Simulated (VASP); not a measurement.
An input for Quantum ESPRESSO's pw.x (written as the equivalent of a VASP run, and not itself run):

```
&CONTROL
  calculation = 'scf'
  pseudo_dir = './pseudo'
  outdir = './out'
  tprnfor = .true.
  tstress = .true.
/
&SYSTEM
  ibrav = 0
  nat = 3
  ntyp = 1
  ecutwfc = 80
  occupations = 'smearing'
  smearing = 'gaussian'
  degauss = 0.003675
  input_dft = 'pbe'
  noncolin = .true.
  lspinorb = .true.
/
&ELECTRONS
  conv_thr = 7.3e-08
  electron_maxstep = 100
/
ATOMIC_SPECIES
  Te 127.600 Te.upf
CELL_PARAMETERS angstrom
     4.5206459    0.0000000    0.0000000
    -2.2603230    3.9149942    0.0000000
     0.0000000    0.0000000    5.9727364
ATOMIC_POSITIONS crystal
  Te   0.2666536  0.0000000  0.3333330
  Te   0.0000000  0.2666536  0.6666670
  Te   0.7333464  0.7333464  0.0000000
K_POINTS automatic
  4 4 4 0 0 0
```

### Question
Write the VASP files for the same calculation (PBE+SOC).

### Answer
One answer among several that fit: 
### POSCAR
```
Te
11.9454730
  0.3784400924   0.0000000000   0.0000000000
 -0.1892200462   0.3277387345   0.0000000000
  0.0000000000   0.0000000000   0.4999999955
Te
3
Cartesian
  0.1009124297   0.0000000000   0.1666664985
 -0.0504562149   0.0873927279   0.3333334970
  0.1387638313   0.2403460066   0.0000000000
```

### INCAR
```
SYSTEM = Te
PREC = Accurate
ENCUT = 400
EDIFF = 1E-6
NELM = 100
ALGO = Normal
LREAL = .FALSE.
LASPH = .TRUE.
ISMEAR = 0
SIGMA = 0.05
GGA = PE
LMAXMIX = 4
LWAVE = .TRUE.
LCHARG = .FALSE.
LSORBIT = .TRUE.
MAGMOM = 0 0 0 0 0 0 0 0 0
GGA_COMPAT = .FALSE.
```

KPOINTS:
```
Automatic
0
G
  4 4 4
0 0 0
```

POTCAR, in this order: Te (PBE.64 set). Program: vasp_ncl.

Limits of the translation: the potentials are each code's own (VASP's PAW set, PseudoDojo norm-conserving files, fully relativistic, in pw.x), so ENCUT and ecutwfc are chosen apart and not converted; conv_thr bounds pw.x's estimated SCF error, while EDIFF bounds the energy change between steps.

The structure comes from a computed database's Te entry (P3_121); how it stands against other phases isn't given here. It was relaxed first.
